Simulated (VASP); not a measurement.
OSZICAR of a VASP run on HgF (space group I4/mmm):

**OSZICAR**
```
       N       E                     dE             d eps       ncg     rms          rms(c)
DAV:   1     0.320342004127E+03    0.32034E+03   -0.20684E+04  4692   0.160E+03
DAV:   2     0.522480666378E+01   -0.31512E+03   -0.30679E+03  5252   0.406E+02
DAV:   3    -0.115933320554E+02   -0.16818E+02   -0.16754E+02  5336   0.101E+02
DAV:   4    -0.117129594707E+02   -0.11963E+00   -0.11959E+00  5119   0.869E+00
DAV:   5    -0.117136148725E+02   -0.65540E-03   -0.65533E-03  5483   0.587E-01    0.114E+01
DAV:   6    -0.974887604673E+01    0.19647E+01   -0.73900E+00  6995   0.374E+01    0.806E+00
DAV:   7    -0.975145562659E+01   -0.25796E-02   -0.10228E+00  4706   0.907E+00    0.532E+00
DAV:   8    -0.973110855446E+01    0.20347E-01   -0.39325E-01  4734   0.578E+00    0.122E+00
DAV:   9    -0.970387716482E+01    0.27231E-01   -0.12224E-01  6274   0.457E+00    0.198E-01
DAV:  10    -0.970507852522E+01   -0.12014E-02   -0.13887E-02  4706   0.102E+00    0.111E-01
DAV:  11    -0.970508432881E+01   -0.58036E-05   -0.40890E-04  5425   0.193E-01    0.447E-02
DAV:  12    -0.970512296007E+01   -0.38631E-04   -0.56308E-05  4938   0.778E-02    0.928E-03
DAV:  13    -0.970512416881E+01   -0.12087E-05   -0.83652E-06  6342   0.450E-02    0.546E-03
DAV:  14    -0.970512379010E+01    0.37871E-06   -0.22556E-06  5751   0.188E-02    0.176E-03
DAV:  15    -0.970512381944E+01   -0.29334E-07   -0.23608E-07  3699   0.561E-03
   1 F= -.97051238E+01 E0= -.97051238E+01  d E =0.000000E+00
```

Which electronic solver shows in the log?

It is blocked Davidson (ALGO = Normal, or the opening steps of other solvers). The INCAR had ALGO = Normal.

Can the final energy be trusted as converged?

The calculation finished and met its thresholds. It stopped with EDIFF = 1E-7, NELM = 100 (PBEsol GGA, plane waves, VASP's PBE PAW potentials (set 64)).

The structure comes from a computed database's HgF entry (I4/mmm); how it stands against other phases isn't given here. It was relaxed first.
